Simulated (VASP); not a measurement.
Output of a VASP run:

OSZICAR:
```
       N       E                     dE             d eps       ncg     rms          rms(c)
DAV:   1     0.127956404182E+03    0.12796E+03   -0.94364E+03  6760   0.159E+03
DAV:   2    -0.194911820793E+02   -0.14745E+03   -0.14378E+03  6850   0.393E+02
DAV:   3    -0.290856502077E+02   -0.95945E+01   -0.94347E+01  9918   0.944E+01
DAV:   4    -0.294083851987E+02   -0.32273E+00   -0.32249E+00  8608   0.161E+01
DAV:   5    -0.294190959251E+02   -0.10711E-01   -0.10710E-01 10140   0.258E+00    0.169E+01
DAV:   6    -0.243147713023E+02    0.51043E+01   -0.26249E+01  8953   0.596E+01    0.389E+00
DAV:   7    -0.243505499312E+02   -0.35779E-01   -0.17532E+00  7568   0.155E+01    0.337E+00
DAV:   8    -0.243597533388E+02   -0.92034E-02   -0.16830E-01 10052   0.377E+00    0.752E-01
DAV:   9    -0.243530948782E+02    0.66585E-02   -0.70606E-02  9197   0.355E+00    0.283E-01
DAV:  10    -0.243523626399E+02    0.73224E-03   -0.48856E-03  8520   0.977E-01    0.631E-02
DAV:  11    -0.243523838424E+02   -0.21202E-04   -0.40187E-04  9669   0.261E-01    0.596E-02
DAV:  12    -0.243523573219E+02    0.26520E-04   -0.17040E-04  9027   0.178E-01    0.986E-03
DAV:  13    -0.243523564518E+02    0.87008E-06   -0.10685E-05  8290   0.434E-02    0.221E-03
DAV:  14    -0.243523564720E+02   -0.20123E-07   -0.27497E-07  4005   0.668E-03
   1 F= -.24352356E+02 E0= -.24352297E+02  d E =-.178658E-03
```

File OUTCAR:
```
------------------------ aborting loop because EDIFF is reached ----------------------------------------
  FORCE on cell =-STRESS in cart. coord.  units (eV):
  Direction    XX          YY          ZZ          XY          YZ          ZX
  --------------------------------------------------------------------------------------
  Total        1.0376190     -1.4914602      1.0008515     -0.2333995      0.0000000      0.0000000
  in kB       64.9754375    -93.3948513     62.6730615    -14.6154169      0.0000000      0.0000000
  external PRESSURE =      11.4178826 kB  Pullay stress =       0.0000000 kB
  volume of cell :       25.59
      direct lattice vectors                 reciprocal lattice vectors
     1.504409000 -2.676668000  0.000000000     0.332356427 -0.186799409  0.000000000
     1.504409000  2.676668000  0.000000000     0.332356427  0.186799409  0.000000000
     0.000000000  0.000000000  3.176939000     0.000000000  0.000000000  0.314768398
 POSITION                                       TOTAL-FORCE (eV/Angst)
 -----------------------------------------------------------------------------------
      0.00000      0.00000      0.00000         0.528662      0.023303      0.000000
      1.50441      0.89222      1.58847         0.813436     -0.154453      0.000000
      1.57321     -0.89222      1.58847        -1.342098      0.131150      0.000000
 -----------------------------------------------------------------------------------
    total drift:                                0.000016      0.000003      0.000000
  FREE ENERGIE OF THE ION-ELECTRON SYSTEM (eV)
  ---------------------------------------------------
  free  energy   TOTEN  =       -24.3523564720 eV

  energy  without entropy=      -24.3521778139  energy(sigma->0) =      -24.35229692
```
(Selected blocks of OUTCAR.)

### POSCAR
```
TiB2
1
    1.5044090000    -2.6766680000     0.0000000000
    1.5044090000     2.6766680000     0.0000000000
    0.0000000000     0.0000000000     3.1769390000
Ti B
1 2
Direct
  0.0000000000   0.0000000000   0.0000000000
  0.3333330000   0.6666670000   0.5000000000
  0.6895350000   0.3562010000   0.5000000000
```

Q: Write an INCAR and KPOINTS that could have produced this output.

A: This is not unique; one that fits is the input of the run itself, PBE GGA, plane waves, VASP's PBE PAW potentials (set 64).

**INCAR**
```
LREAL  =  .FALSE.   ! projection in real space or not
LMAXMIX  =  4   ! l cut-off of mixed one-centre charges
LCHARG  =  .FALSE.
ALGO  =  Normal   ! blocked Davidson
SIGMA  =  0.1
SYSTEM  =  TiB2
LWAVE  =  .FALSE.
ISIF  =  2   ! forces and stress, cell fixed
EDIFF  =  1E-6
GGA  =  PE
ISMEAR  =  1   ! Methfessel-Paxton
ENCUT  =  520   ! plane-wave cut-off (eV)
PREC  =  Accurate
NELM  =  100   ! most electronic steps
LASPH  =  .TRUE.   ! aspherical one-centre terms
```

KPOINTS:
```
Automatic
0
gamma
10 10 9
0 0 0
```

POTCAR, in this order: Ti_sv B (PBE.64 set). Program: vasp_std.

The compound is TiB2 in the AlB2 type structure. The cell was not relaxed at this level, atoms are displaced from their ideal sites.
